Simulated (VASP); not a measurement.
VASP runs on MnSb (NiAs type) share one base input (PBE GGA, plane waves, VASP's PBE PAW potentials (set 64)) and change the settings named in each case.

**KPOINTS**
```
kpoints
0
G
8 8 5
0 0 0
```

INCAR:
```
LORBIT = 10
ENCUT = 400
SIGMA = 0.1
ISPIN = 2   # spin-polarised
ALGO = Normal
SYSTEM = MnSb
LASPH = .TRUE.   # aspherical one-centre terms
LREAL = .FALSE.   # projection in real space or not
NELM = 100   # most electronic steps
LCHARG = .FALSE.
PREC = Accurate
ISIF = 2   # forces and stress, cell fixed
EDIFF = 1E-6   # SCF stop (eV)
GGA = PE   # PBE
LWAVE = .FALSE.
ISMEAR = 1
LMAXMIX = 4   # l cut-off of mixed one-centre charges
MAGMOM = 3.6 3.6 0.0 0.0
```

File POSCAR:
```
MnSb
1
    2.0650000000    -3.5766850000     0.0000000000
    2.0650000000     3.5766850000     0.0000000000
    0.0000000000     0.0000000000     5.7900000000
Mn Sb
2 2
Direct
  0.0000000000   0.0000000000   0.5000000000
  0.0000000000   0.0000000000   0.0000000000
  0.3333330000   0.6666670000   0.2500000000
  0.6666670000   0.3333330000   0.7500000000
```

POTCAR, in this order: Mn_pv Sb (PBE.64 set). Program: vasp_std.

The input is changed, and against the base run the pressure increases by 3.11 GPa; the cell moment rises by 0.46 μB. Name the change that produced these shifts.
A. LDAU = .TRUE., LDAUJ = 0 0, LDAUL = 2 -1, LDAUTYPE = 2, LDAUU = 5.0 0
B. LDAU = .TRUE., LDAUJ = 0 0, LDAUL = 2 -1, LDAUTYPE = 2, LDAUU = 1.0 0
C. LDAU = .TRUE., LDAUJ = 0 0, LDAUL = 2 -1, LDAUTYPE = 2, LDAUU = 8.0 0
D. LDAU = .TRUE., LDAUJ = 0 0, LDAUL = 2 -1, LDAUTYPE = 2, LDAUU = 6.0 0

B, LDAU = .TRUE., LDAUJ = 0 0, LDAUL = 2 -1, LDAUTYPE = 2, LDAUU = 1.0 0

The moments were started parallel, and other spin orders were not tried in this run.

The compound is MnSb in the NiAs type structure. The cell was not relaxed at this level.
